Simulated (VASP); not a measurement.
Input of a VASP 6.6.1 run:

File INCAR:

```
SYSTEM = Ta2S2N
PREC = Accurate
ENCUT = 520
EDIFF = 1E-7
ISMEAR = 0
SIGMA = 0.1
LREAL = .FALSE.
LASPH = .TRUE.
NELM = 100
ALGO = Fast
ISIF = 2
LWAVE = .FALSE.
LCHARG = .FALSE.
LDIPOL = .TRUE.
IDIPOL = 3
DIPOL = 0.5 0.5 0.467
GGA = PE
IVDW = 12
NBANDS = 28
```

File KPOINTS:

```
regular mesh
0
G
  12 12 1
  0 0 0
```

The input POSCAR:

```
Ta2S2N
1.0
    3.2833534196      0.0000000000      0.0000000000
   -1.6416767098      2.8434674710      0.0000000000
    0.0000000000      0.0000000000     36.3714314288
Ta N S
2 1 2
Direct
    0.3333333333      0.6666666667      0.4987059100
    0.6666666667      0.3333333333      0.4360937023
    0.0000000000      0.0000000000      0.4673998062
    0.6666666667      0.3333333333      0.5424360074
    0.3333333333      0.6666666667      0.3923636049
```

Potentials or basis: VASP PAW PBE potentials, release 64 (Ta_pv, N, S).

Command:

```console
$ cat potpaw_PBE.64/Ta_pv/POTCAR potpaw_PBE.64/N/POTCAR potpaw_PBE.64/S/POTCAR > POTCAR
$ mpirun -np 1 vasp_std > vasp.out
```

(1) Predict the largest force.

(2) Estimate the band gap on the k mesh.

(3) Estimate the dispersion energy per atom.

Answers

(1) 0.035 eV/Å.

(2) none (metal or under the smearing width).

(3) -0.345 eV.

Cost: the PBE+D3(BJ) single point behind this (5 atoms in its input) took 3 min (wall time) on one MPI rank of Intel Xeon 6975P-C (Granite Rapids). The host was shared with other jobs, which can slow a run.
